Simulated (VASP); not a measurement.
Calculation: PBE GGA, VASP's PBE PAW potentials (set 64) (plane waves; VASP).

The input files of a VASP run:

**INCAR**
```
! general
SYSTEM =NaI
PREC   =Accurate
ENCUT  =520
LREAL  =.FALSE.
LASPH  =.TRUE.

! electronic loop
EDIFF  =1E-6
NELM   =100
ALGO   =Normal
LMAXMIX=4

! smearing
ISMEAR =0
SIGMA  =0.05

! functional
GGA    =PE

! output
LWAVE  =.TRUE.
LCHARG =.FALSE.
```

POSCAR:
```
NaI
3.162790
  0.0000000000   0.9999999988   0.9999999988
  0.9999999988   0.0000000000   0.9999999988
  0.9999999988   0.9999999988   0.0000000000
Na I
1 1
direct
  0.0000000000   0.0000000000   0.0000000000
  0.5000000000   0.5000000000   0.5000000000
```

File KPOINTS:
```
Automatic mesh
0
G
  6 6 6
```

POTCAR, in this order: Na_pv I (PBE.64 set). Program: vasp_std.

Unless said otherwise, spin-orbit coupling is left out, though it shifts the bands of the heavy elements here.

### Question
Predict the energy per atom (σ→0), pressure, band gap (on the k-mesh).

### Answer

```
Quantity                          Result
------------------------  --------------
energy per atom (σ→0)     -2.677 eV/atom
band gap (on the k-mesh)         3.84 eV
pressure                        1.83 GPa
```

### OSZICAR
```
...
DAV:   5    -0.541368141720E+01   -0.46789E-02   -0.46788E-02   404   0.196E+00    0.171E+00
DAV:   6    -0.536005606794E+01    0.53625E-01   -0.75249E-02   403   0.188E+00    0.118E+00
DAV:   7    -0.535240563010E+01    0.76504E-02   -0.66647E-02   406   0.165E+00    0.582E-01
DAV:   8    -0.535415295650E+01   -0.17473E-02   -0.44005E-03   361   0.665E-01    0.146E-01
DAV:   9    -0.535412478341E+01    0.28173E-04   -0.13173E-04   409   0.131E-01    0.365E-02
DAV:  10    -0.535413726280E+01   -0.12479E-04   -0.33167E-05   403   0.761E-02    0.608E-03
DAV:  11    -0.535413749119E+01   -0.22838E-06   -0.36341E-06   379   0.235E-02
   1 F= -.53541375E+01 E0= -.53541375E+01  d E =-.110025E-19
```

The compound is NaI in the rock salt structure. The cell is not at equilibrium at this level: the positive pressure shows that it is smaller than PBE's own relaxed cell.
